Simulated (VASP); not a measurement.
VASP runs on WN (space group Fm-3m) share one base input (LDA (Ceperley-Alder, Perdew-Zunger), plane waves, VASP's LDA PAW potentials (set 64)) and change the settings named in each case.

INCAR:
```
# general
SYSTEM =WN
PREC   =Accurate
ENCUT  =400
LREAL  =.FALSE.
LASPH  =.TRUE.

# electronic loop
EDIFF  =1E-6
NELM   =100
ALGO   =Normal
LMAXMIX=6

# smearing
ISMEAR =-1
SIGMA  =0.136

# ions
ISIF   =2

# output
LWAVE  =.FALSE.
LCHARG =.FALSE.
```

KPOINTS:
```
Automatic mesh
0
Gamma
7 7 7
0 0 0
```

### POSCAR
```
WN
1
    0.0000000000     2.0650000000     2.0650000000
    2.0650000000     0.0000000000     2.0650000000
    2.0650000000     2.0650000000     0.0000000000
N W
1 1
Direct
  0.5000000000   0.5000000000   0.5000000000
  0.0000000000   0.0000000000   0.0000000000
```

POTCAR, in this order: N W_sv (LDA.64 set). Program: vasp_std.

| change | E(σ→0) (eV/atom) | pressure (GPa) | −TS (eV) |
|---|---|---|---|
| base run | -11.3577 | 58.54 | -0.0569 |
| GGA = PS, POTCAR N W_sv (PBE.64 set) | -10.8265 | 65.27 | -0.0566 |
| GGA_COMPAT = .FALSE., LNONCOLLINEAR = .TRUE., LSORBIT = .TRUE., MAGMOM = 0.0 0.0 0.0 0.0 0.0 0.0, program vasp_ncl | -11.7408 | … | … |
| KPOINTS 3×3×3 Γ-centred mesh | -11.1241 | 66.87 | -0.1376 |
| LDAU = .TRUE., LDAUJ = 0 0, LDAUL = -1 2, LDAUTYPE = 2, LDAUU = 0 6.0 | -7.8966 | … | … |

### Question
Complete the blanks.

### Answer

- GGA_COMPAT = .FALSE., LNONCOLLINEAR = .TRUE., LSORBIT = .TRUE., MAGMOM = 0.0 0.0 0.0 0.0 0.0 0.0, program vasp_ncl, pressure (GPa): 59.96
- GGA_COMPAT = .FALSE., LNONCOLLINEAR = .TRUE., LSORBIT = .TRUE., MAGMOM = 0.0 0.0 0.0 0.0 0.0 0.0, program vasp_ncl, −TS (eV): -0.0585
- LDAU = .TRUE., LDAUJ = 0 0, LDAUL = -1 2, LDAUTYPE = 2, LDAUU = 0 6.0, pressure (GPa): 75.80
- LDAU = .TRUE., LDAUJ = 0 0, LDAUL = -1 2, LDAUTYPE = 2, LDAUU = 0 6.0, −TS (eV): -0.0541

Energies of different potentials or functionals have different zeros.  Unless said otherwise, spin-orbit coupling is left out, though it shifts the bands of the heavy elements here. At 400 eV the pressure can carry a Pulay error. No run has a magnetic moment to start from, so a magnetic state, which a large U on W can favour, was not tried. The 7×7×7 mesh was not compared with a denser one, so small shifts in pressure and −TS may partly come from it.

Left out are runs that ran out of time, are held back, or changed the cell or the kind of run, fixed moments of cells without a moment, rows past the twelfth, gaps on odd meshes, pressures of charged cells and columns that move by less than the noise.

The structure comes from a measured WN entry (Fm-3m) of the Crystallography Open Database, whose conditions weren't checked. The cell was not relaxed at this level, and the large positive pressures show that it is compressed here. VASP warned that the highest band is occupied, so more bands are needed.
